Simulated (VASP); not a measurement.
Data:

```
Al3Sc
1.0
    4.08781     0.00000     0.00000
    0.00000     4.08781     0.00000
    0.00000     0.00000     4.08781
Sc Al
1 3
Direct
  0.00000   0.00000   0.00000
  0.50000   0.00000   0.50000
  0.00000   0.50000   0.50000
  0.50000   0.50000   0.00000
```

All values below come from LDA (Ceperley-Alder, Perdew-Zunger), VASP's LDA PAW potentials (set 64) (plane waves; VASP). Settings: 400 eV cut-off, 8×8×8 Γ-centred mesh, first-order Methfessel-Paxton smearing of 0.10 eV, potentials Sc_sv Al.

Energy and stress use the plane-wave basis of the starting cell.

Task: The ions, cell shape and volume are relaxed. Give the cell that the relaxation ends in.

Result: 
```
Al3Sc
1.0
    4.03349     0.00000     0.00000
    0.00000     4.03349     0.00000
    0.00000     0.00000     4.03349
Sc Al
1 3
Direct
  0.00000   0.00000   0.00000
  0.50000   0.00000   0.50000
  0.00000   0.50000   0.50000
  0.50000   0.50000   0.00000
```
Space group Pm-3m (221), at a tolerance of 0.03 Å.

Task: How do energy and volume change from the first to the last step?

Result: The energy (σ→0) changes by -7.8 meV/atom and the volume by -3.9 %, in 3 ionic steps.

| step | E(σ→0) (eV) | max force (eV/Å) | pressure (GPa) | volume (Å³) |
|---|---|---|---|---|
| 1 | -21.2577 | 0.000 | -3.57 | 68.31 |
| 2 | -21.2843 | 0.000 | 1.56 | 64.61 |
| 3 | -21.2891 | 0.000 | 0.00 | 65.62 |

The structure comes from a computed database's ScAl3 entry (Pm-3m); how it stands against other phases isn't given here. This run relaxes it. Symmetry was kept, so distortions that lower it aren't found.
